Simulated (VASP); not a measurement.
All values below come from r2SCAN meta-GGA, VASP's PBE PAW potentials (set 64) (plane waves; VASP).

Input for VASP

### POSCAR
```
N
1
    3.7158920781     0.0000000000     0.0000000000
   -1.8579460391     3.2180569070    -0.0000000000
    0.0000000000    -0.0000000000     7.3758368550
N
4
Direct
  0.3333330000   0.6666670000   0.3250566576
  0.6666670000   0.3333330000   0.6749433424
  0.6666670000   0.3333330000   0.8250566576
  0.3333330000   0.6666670000   0.1749433424
```

### INCAR
```
! general
SYSTEM   =  N
PREC     =  Accurate
ENCUT    =  600
LREAL    =  F   ! projection in real space or not
LASPH    =  T

! electronic loop
EDIFF    =  1E-7   ! SCF stop (eV)
NELM     =  100
ALGO     =  Normal
LMIXTAU  =  T

! smearing
ISMEAR   =  0   ! Gaussian
SIGMA    =  0.05

! functional
METAGGA  =  R2SCAN

! ions
ISIF     =  2

! output
LWAVE    =  F
LCHARG   =  F
```

KPOINTS:
```
Automatic mesh
0
G
  6 6 4
```

POTCAR, in this order: N (PBE.64 set). Program: vasp_std.

Output

OSZICAR:
```
       N       E                     dE             d eps       ncg     rms          rms(c)
DAV:   1     0.121828807013E+03    0.12183E+03   -0.10252E+04   588   0.135E+03
DAV:   2    -0.328015181853E+02   -0.15463E+03   -0.14940E+03   820   0.291E+02
DAV:   3    -0.449731375697E+02   -0.12172E+02   -0.12121E+02   774   0.946E+01
DAV:   4    -0.450761579674E+02   -0.10302E+00   -0.10289E+00   642   0.104E+01
DAV:   5    -0.450774844048E+02   -0.13264E-02   -0.13263E-02   744   0.106E+00    0.107E+01
DAV:   6    -0.387422358635E+02    0.63352E+01   -0.13507E+00   678   0.940E+00    0.710E+00
DAV:   7    -0.359917127552E+02    0.27505E+01   -0.45916E-01   588   0.933E+00    0.996E-01
DAV:   8    -0.380006509560E+02   -0.20089E+01   -0.13696E+00   588   0.998E+00    0.109E+00
DAV:   9    -0.378416051821E+02    0.15905E+00   -0.36072E-02   588   0.246E+00    0.890E-01
DAV:  10    -0.369789314529E+02    0.86267E+00   -0.25027E-01   696   0.410E+00    0.139E-01
DAV:  11    -0.362538175549E+02    0.72511E+00   -0.80141E-02   588   0.422E+00    0.347E-01
DAV:  12    -0.363228780505E+02   -0.69060E-01   -0.31281E-02   588   0.249E+00    0.306E-01
DAV:  13    -0.363479908882E+02   -0.25113E-01   -0.42440E-03   588   0.894E-01    0.151E-01
DAV:  14    -0.364616673797E+02   -0.11368E+00   -0.35143E-02   624   0.208E+00    0.465E-02
DAV:  15    -0.364600977458E+02    0.15696E-02   -0.30976E-04   630   0.220E-01    0.469E-02
DAV:  16    -0.364628584393E+02   -0.27607E-02   -0.27096E-04   696   0.210E-01    0.440E-02
DAV:  17    -0.364630571277E+02   -0.19869E-03   -0.58933E-03   648   0.969E-01    0.580E-02
DAV:  18    -0.364650215206E+02   -0.19644E-02   -0.58752E-04   594   0.335E-01    0.780E-02
DAV:  19    -0.364659173743E+02   -0.89585E-03   -0.46525E-04   600   0.294E-01    0.460E-02
DAV:  20    -0.364658724112E+02    0.44963E-04   -0.44305E-05   588   0.831E-02    0.378E-02
DAV:  21    -0.364658978153E+02   -0.25404E-04   -0.17360E-05   600   0.571E-02    0.238E-02
DAV:  22    -0.364659363444E+02   -0.38529E-04   -0.68602E-06   588   0.363E-02    0.237E-02
DAV:  23    -0.364659594133E+02   -0.23069E-04   -0.49270E-06   696   0.278E-02    0.231E-02
DAV:  24    -0.364659673074E+02   -0.78941E-05   -0.84613E-06   588   0.369E-02    0.988E-03
DAV:  25    -0.364659691751E+02   -0.18677E-05   -0.16075E-06   588   0.159E-02    0.449E-03
DAV:  26    -0.364659688785E+02    0.29663E-06   -0.29627E-07   564   0.650E-03    0.296E-03
DAV:  27    -0.364659689982E+02   -0.11973E-06   -0.24403E-07   534   0.555E-03    0.171E-03
DAV:  28    -0.364659690436E+02   -0.45357E-07   -0.96798E-08   402   0.444E-03
   1 F= -.36465969E+02 E0= -.36465969E+02  d E =-.525483E-16
```

OUTCAR:
```
------------------------ aborting loop because EDIFF is reached ----------------------------------------
  FORCE on cell =-STRESS in cart. coord.  units (eV):
  Direction    XX          YY          ZZ          XY          YZ          ZX
  --------------------------------------------------------------------------------------
  Total        0.0645408      0.0645408     -0.1502582     -0.0000000      0.0000000      0.0000000
  in kB        1.1724033      1.1724033     -2.7294842     -0.0000000      0.0000000      0.0000000
  external PRESSURE =      -0.1282259 kB  Pullay stress =       0.0000000 kB
  volume of cell :       88.20
      direct lattice vectors                 reciprocal lattice vectors
     3.715892078  0.000000000  0.000000000     0.269114382  0.155373262  0.000000000
    -1.857946039  3.218056907  0.000000000     0.000000000  0.310746525  0.000000000
     0.000000000  0.000000000  7.375836855     0.000000000  0.000000000  0.135577836
 POSITION                                       TOTAL-FORCE (eV/Angst)
 -----------------------------------------------------------------------------------
     -0.00000      2.14537      2.39756        -0.000000      0.000000     -0.130261
      1.85795      1.07268      4.97827         0.000000     -0.000000      0.130261
      1.85795      1.07268      6.08548         0.000000     -0.000000     -0.130261
     -0.00000      2.14537      1.29035        -0.000000      0.000000      0.130261
 -----------------------------------------------------------------------------------
    total drift:                               -0.000809      0.000922      0.000000
  FREE ENERGIE OF THE ION-ELECTRON SYSTEM (eV)
  ---------------------------------------------------
  free  energy   TOTEN  =       -36.4659690436 eV

  energy  without entropy=      -36.4659690436  energy(sigma->0) =      -36.46596904
```
(Selected blocks of OUTCAR.)

The structure comes from a computed database's N entry (P6_3/mmc); how it stands against other phases isn't given here. It was relaxed first with PBE, not r2SCAN, which changed the volume by -16 %; the forces and stress above are r2SCAN's at that PBE geometry. This is a molecular crystal of N2, held together mostly by dispersion. Neither functional has a dispersion correction here, so the cell's volume and that change aren't reliable.
